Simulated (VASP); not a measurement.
A run of VASP 6.6.1:

INCAR

```
SYSTEM = Na5As2S6
PREC     = Accurate       ! precision mode
ENCUT    = 520            ! plane-wave cutoff, eV
EDIFF    = 1E-7           ! SCF threshold, eV
ISMEAR   = -1             ! smearing method
SIGMA    = 0.05           ! smearing width, eV
LREAL    = .FALSE.        ! projectors in reciprocal space
LASPH    = .TRUE.         ! aspherical terms in the spheres
NELM     = 100            ! most SCF steps
ALGO     = Fast           ! electronic algorithm
ISIF     = 2              ! what is computed and relaxed
LWAVE    = .FALSE.        ! write WAVECAR
LCHARG   = .TRUE.         ! write CHGCAR
GGA      = PE             ! functional
LELF     = .TRUE.         ! ELF
LVHAR    = .TRUE.       
NBANDS   = 52             ! bands
```

File KPOINTS:

```
Automatic mesh
0
G
  3 3 3
  0 0 0
```

File POSCAR:

```
Na5As2S6
1.0
    5.3476940000      3.0157850000      2.9348810000
   -5.3720940000      3.1266610000      2.8615050000
    0.0838210000     -6.1425810000      2.8983270000
Na As S
5 2 6
Direct
    0.4457729690      0.2681372295      0.9406231113
    0.9194311965      0.4843139456      0.2842050168
    0.3181471851      0.9424228078      0.4675453441
    0.7750869970      0.9619470288      0.4161937789
    0.9956667840      0.4786653088      0.8143871616
   -0.0137707656     -0.0153053469      0.9787294136
    0.4940501541      0.4901258840      0.4984106079
    0.5677518824      0.2035039832      0.3388672576
    0.3463200176      0.5624665263      0.2026887177
    0.1947322177      0.3176896988      0.5649850596
    0.7730652896      0.7055651218      0.0341984345
    0.7290238562      0.1074008338      0.8416133558
    0.1248855339      0.8431614760      0.7284223071
```

Potentials or basis: VASP PAW PBE potentials, release 64 (Na_pv, As, S).

The run is started by

```sh
$ cat potpaw_PBE.64/Na_pv/POTCAR potpaw_PBE.64/As/POTCAR potpaw_PBE.64/S/POTCAR > POTCAR
$ mpirun -np 1 vasp_std > vasp.out
```

Hardware: 1 thread of Intel(R) Xeon(R) Platinum 8259CL CPU @ 2.50GHz (Skylake/Cascade Lake) (shared host).

**Question.** How long does it take, and how much memory?

**Answer.** Run time: 8.7 min on 1 thread of Intel(R) Xeon(R) Platinum 8259CL CPU @ 2.50GHz (Skylake/Cascade Lake) (shared host), peak memory 0.48 GiB. Counts: scf iterations 18, k points 14.
